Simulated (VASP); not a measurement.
Output of a VASP run:

OSZICAR:
```
       N       E                     dE             d eps       ncg     rms          rms(c)
DAV:   1     0.376172620444E+02    0.37617E+02   -0.45349E+03   576   0.820E+02
DAV:   2    -0.135904732321E+02   -0.51208E+02   -0.47149E+02   744   0.122E+02
DAV:   3    -0.167326433531E+02   -0.31422E+01   -0.31047E+01   736   0.330E+01
DAV:   4    -0.167800642263E+02   -0.47421E-01   -0.47323E-01   672   0.475E+00
DAV:   5    -0.167809126910E+02   -0.84846E-03   -0.84834E-03   700   0.726E-01    0.431E+00
DAV:   6    -0.162679449163E+02    0.51297E+00   -0.68267E-01   620   0.378E+00    0.264E+00
DAV:   7    -0.161510115502E+02    0.11693E+00   -0.45136E-01   688   0.315E+00    0.102E+00
DAV:   8    -0.161472004159E+02    0.38111E-02   -0.20047E-02   648   0.894E-01    0.455E-02
DAV:   9    -0.161471609529E+02    0.39463E-04   -0.62489E-04   672   0.184E-01    0.306E-02
DAV:  10    -0.161471737737E+02   -0.12821E-04   -0.55227E-05   700   0.494E-02    0.996E-03
DAV:  11    -0.161471776360E+02   -0.38624E-05   -0.83815E-06   636   0.180E-02    0.472E-03
DAV:  12    -0.161471775023E+02    0.13374E-06   -0.23895E-06   696   0.841E-03    0.153E-03
DAV:  13    -0.161471775301E+02   -0.27806E-07   -0.18338E-07   552   0.290E-03
   1 F= -.16147178E+02 E0= -.16147178E+02  d E =0.000000E+00
```

**OUTCAR**
```
------------------------ aborting loop because EDIFF is reached ----------------------------------------
  FORCE on cell =-STRESS in cart. coord.  units (eV):
  Direction    XX          YY          ZZ          XY          YZ          ZX
  --------------------------------------------------------------------------------------
  Total       -0.0332772     -0.0332772      0.0447076     -0.0000000      0.0000000     -0.0000000
  in kB       -0.4128665     -0.4128664      0.5546821     -0.0000000      0.0000000     -0.0000000
  external PRESSURE =      -0.0903503 kB  Pullay stress =       0.0000000 kB
  volume of cell :      129.14
      direct lattice vectors                 reciprocal lattice vectors
     4.559948405  0.000000000  0.000000000     0.219300727  0.126613339  0.000000000
    -2.279974202  3.949030988  0.000000000     0.000000000  0.253226678  0.000000000
     0.000000000  0.000000000  7.171294971     0.000000000  0.000000000  0.139444829
 POSITION                                       TOTAL-FORCE (eV/Angst)
 -----------------------------------------------------------------------------------
      0.00000      0.00000      0.00000         0.000000      0.000000      0.000000
     -0.00000      2.63269      4.53830         0.000000     -0.000000      0.000256
      2.27998      1.31634      2.63299         0.000000      0.000000     -0.000256
     -0.00000      2.63269      1.60714         0.000000     -0.000000     -0.015553
      2.27998      1.31634      5.56416        -0.000000      0.000000      0.015553
 -----------------------------------------------------------------------------------
    total drift:                                0.000000     -0.000000     -0.000000
  FREE ENERGIE OF THE ION-ELECTRON SYSTEM (eV)
  ---------------------------------------------------
  free  energy   TOTEN  =       -16.1471775301 eV

  energy  without entropy=      -16.1471775301  energy(sigma->0) =      -16.14717753

 total charge

# of ion       s       p       d       tot
------------------------------------------
    1        0.150   0.101   0.020   0.271
    2        0.182   0.134   0.023   0.340
    3        0.182   0.134   0.023   0.340
    4        1.123   1.421   0.012   2.557
    5        1.123   1.421   0.012   2.557
--------------------------------------------------
tot          2.761   3.212   0.091   6.065
```
(Selected blocks of OUTCAR.)

File POSCAR:
```
Mg3Sb2
1
    4.5599484047     0.0000000000    -0.0000000000
   -2.2799742023     3.9490309884    -0.0000000000
   -0.0000000000    -0.0000000000     7.1712949707
Mg Sb
3 2
Direct
  0.0000000000   0.0000000000   0.0000000000
  0.3333330000   0.6666670000   0.6328428568
  0.6666670000   0.3333330000   0.3671571432
  0.3333330000   0.6666670000   0.2241067330
  0.6666670000   0.3333330000   0.7758932670
```

Problem. Write an INCAR and KPOINTS that could have produced this output.

Solution. This is not unique; one that fits is the input of the run itself, PBEsol GGA, plane waves, VASP's PBE PAW potentials (set 64).

INCAR:
```
LORBIT = 11   ! lm-projected
GGA = PS
LMAXMIX = 4   ! l cut-off of mixed one-centre charges
ALGO = Normal   ! blocked Davidson
LCHARG = .True.
ISMEAR = -5
LWAVE = .False.
LREAL = .False.
NELM = 100
SYSTEM = Mg3Sb2
NEDOS = 601
EDIFF = 1E-7
ENCUT = 400   ! plane-wave cut-off (eV)
ISIF = 2
LASPH = .True.   ! aspherical one-centre terms
PREC = Accurate
```

**KPOINTS**
```
Automatic mesh
0
G
 6 6 4
0 0 0
```

POTCAR, in this order: Mg Sb (PBE.64 set). Program: vasp_std.

The structure comes from a measured Mg3Sb2 entry (P-3m1) of the Crystallography Open Database, whose conditions weren't checked. It was relaxed first.
